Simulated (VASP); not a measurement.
An input for the unnamed code (written as the equivalent of a VASP run, and not itself run):

Unnamed-code input:
```yaml
crystal:
  lattice:
    - [4.2815740, 2.1407870, 2.1407870]
    - [2.1407870, 4.2815740, 2.1407870]
    - [2.1407870, 2.1407870, 4.2815740]
  atoms:
    - { symbol: Ni, position: [0.0000000, 0.0000000, 0.0000000], spin: 2 }
    - { symbol: Ni, position: [0.5000000, 0.5000000, 0.5000000], spin: -2 }
    - { symbol: O, position: [0.2500000, 0.2500000, 0.2500000] }
    - { symbol: O, position: [0.7500000, 0.7500000, 0.7500000] }
kpoints:
  mp_grid: { grid: [7, 7, 7] }
hamiltonian:
  xc: pbe
  pseudopotentials: { kind: paw }
magnetization: { spin_polarized: true }
scf:
  occupations: { method: fermi_dirac, width: 0.05 }
  max_iter: 100
relax:
  max_steps: 50
  f_tol: 0.01
  cell: {}
output: { forces: true, stress: true, eigenvalues: true }
```

### Question
Write the VASP files for the same calculation (PBE).

### Answer
Several could match; the one computed here: 
**INCAR**
```
! general
SYSTEM   =  NiO
PREC     =  Accurate
ENCUT    =  400
LREAL    =  .FALSE.
LASPH    =  .TRUE.

! electronic loop
EDIFF    =  1E-6
NELM     =  100
ALGO     =  Normal
LMAXMIX  =  4

! smearing
ISMEAR   =  -1
SIGMA    =  0.05

! functional
GGA      =  PE

! spin
ISPIN    =  2
MAGMOM   =  2.0 -2.0 0.0 0.0

! ions
IBRION   =  2
NSW      =  50
ISIF     =  3
EDIFFG   =  -0.01

! output
LWAVE    =  .FALSE.
LCHARG   =  .FALSE.
LORBIT   =  11
```

File KPOINTS:
```
Automatic mesh
0
G
7 7 7
0 0 0
```

POSCAR:
```
NiO
1
    4.2815740000     2.1407870000     2.1407870000
    2.1407870000     4.2815740000     2.1407870000
    2.1407870000     2.1407870000     4.2815740000
Ni O
2 2
Direct
  0.0000000000   0.0000000000   0.0000000000
  0.5000000000   0.5000000000   0.5000000000
  0.2500000000   0.2500000000   0.2500000000
  0.7500000000   0.7500000000   0.7500000000
```

POTCAR, in this order: Ni O (PBE.64 set). Program: vasp_std.

The two are equivalent in intent, not identical: each code has its own PAW files, so the cut-off isn't converted (ENCUT is set for VASP's; basis.ecutwfc is left out, and the unnamed code then takes the one that its files recommend); the unnamed code stops its SCF on the density residual and VASP on the energy change (EDIFF).

The structure is a typed NiO crystal. This run relaxes it. Symmetry was kept, so distortions that lower it aren't found. The run is one of a series of settings (EDIFFG = -0.01, IBRION = 2, ISIF = 3, NSW = 50 against the base run), some of them coarse on purpose.
